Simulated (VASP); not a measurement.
These are optB88-vdW, VASP's PBE PAW potentials (set 64) (plane waves; VASP 6.6.1) values and carry that method's errors.

VASP ran on this input.

**POSCAR**
```
MgF2
1.0
  4.6200000000   0.0000000000   0.0000000000
  0.0000000000   4.6200000000   0.0000000000
  0.0000000000   0.0000000000   3.0500000000
Mg F
2 4
Cart
  0.0000000000   0.0000000000   0.0000000000
  2.3100000000   2.3100000000   1.5250000000
  1.3998600000   1.3998600000   0.0000000000
  3.7098600000   0.9101400000   1.5250000000
  0.9101400000   3.7098600000   1.5250000000
  3.2201400000   3.2201400000   0.0000000000
```

File KPOINTS:
```
kpoints
0
Gamma
 5 5 7
0 0 0
```

INCAR:
```
AGGAC = 0.0
ALGO = Normal
EDIFF = 1E-6
EDIFFG = -0.02
ENCUT = 520
GGA = BO
IBRION = 2
ISIF = 3
ISMEAR = 0
LASPH = .True.
LCHARG = .False.
LREAL = .False.
LUSE_VDW = .True.
LWAVE = .False.
NELM = 100
NSW = 60
PARAM1 = 0.1833333333
PARAM2 = 0.22
PREC = Accurate
SIGMA = 0.05
SYSTEM = MgF2
```

POTCAR, in this order: Mg F (PBE.64 set). Program: vasp_std.

Question: What does the run give for the energy per atom (σ→0), volume per atom, band gap (on the k-mesh)?

Answer: 
| Property | Result |
|---|---|
| energy per atom (σ→0) | -3.639 eV/atom |
| band gap (on the k-mesh) | 7.10 eV |
| volume per atom | 11.00 Å^3/atom |

OSZICAR:
```
...
       N       E                     dE             d eps       ncg     rms          rms(c)
DAV:   1    -0.218942709743E+02   -0.66084E-01   -0.12233E+00  1032   0.105E+01    0.202E+00
DAV:   2    -0.218327429342E+02    0.61528E-01   -0.27546E-01  1084   0.423E+00    0.247E-01
DAV:   3    -0.218319836170E+02    0.75932E-03   -0.20897E-03   996   0.406E-01    0.125E-01
DAV:   4    -0.218316166546E+02    0.36696E-03   -0.32659E-04  1120   0.190E-01    0.158E-02
DAV:   5    -0.218316163517E+02    0.30288E-06   -0.17270E-05  1064   0.343E-02    0.508E-03
DAV:   6    -0.218316158955E+02    0.45619E-06   -0.34143E-07   644   0.676E-03
   2 F= -.21831616E+02 E0= -.21831616E+02  d E =-.342855E-02
```

The compound is MgF2 in the rutile structure. This run relaxes it. Symmetry was kept, so distortions that lower it aren't found.
